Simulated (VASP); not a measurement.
Write the native input for VASP 6.6.1 that does the following.

```
Task                   : single point
Functional             : PBE
Potentials or basis    : VASP PAW PBE potentials, release 64 (Li_sv, Ga_d, As)
Cutoff                 : 520 eV
k mesh                 : 6 × 6 × 4
Occupations            : gaussian, width 0.1 eV
Spin                   : no spin polarisation
Dipole correction      : no
Further INCAR settings : ALGO = Fast; EDIFF = 1e-06; NBANDS = 25
```

The structure of Li3GaAs2 lies in POSCAR:

```
Li3GaAs2
1.0
    5.3363071944     -0.0000000029      0.0000000000
   -2.6681535947      4.6213775942      0.0000000000
    0.0000000000      0.0000000000      4.2276368821
Li Ga As
3 1 2
Direct
    0.0000000000      0.5000000000      0.0000000000
    0.5000000000      0.0000000000      0.0000000000
    0.5000000000      0.5000000000      0.0000000000
    0.0000000000      0.0000000000      0.5000000000
    0.3333333333      0.6666666667      0.4999337903
    0.6666666667      0.3333333333      0.5000662097
```

The cell was built by a generator and needn't be a form met in nature.

The cell isn't the ideal one: species swapped into the RbAu3Se2 type (P-3m1, No. 164).

These files were run (other wordings do the same):

INCAR

```
SYSTEM = Li3GaAs2
PREC = Accurate ; ENCUT = 520
EDIFF = 1E-6 ; ISMEAR = 0
SIGMA = 0.1 ; LREAL = .False.
LASPH = .True. ; NELM = 100
ALGO = Fast ; ISIF = 2
LWAVE = .False. ; LCHARG = .True.
GGA = PE ; LELF = .True.
LVHAR = .True. ; NBANDS = 25
```

KPOINTS

```
regular mesh
0
Gamma
  6 6 4
  0 0 0
```

Potentials or basis: VASP PAW PBE potentials, release 64 (Li_sv, Ga_d, As).

Command:

```bash
$ cat potpaw_PBE.64/Li_sv/POTCAR potpaw_PBE.64/Ga_d/POTCAR potpaw_PBE.64/As/POTCAR > POTCAR
$ mpirun -np 1 vasp_std > vasp.out
```

Results of the run:

```
Band gap on the k mesh : none (metal or under the smearing width)
```

Caveat: the k mesh is coarse (spacing up to 0.37 Å⁻¹), so the values aren't converged.

Wall time 100 s on 1 thread of Intel(R) Xeon(R) 6975P-C (Granite Rapids), with other jobs on the host, peak memory 0.25 GiB.
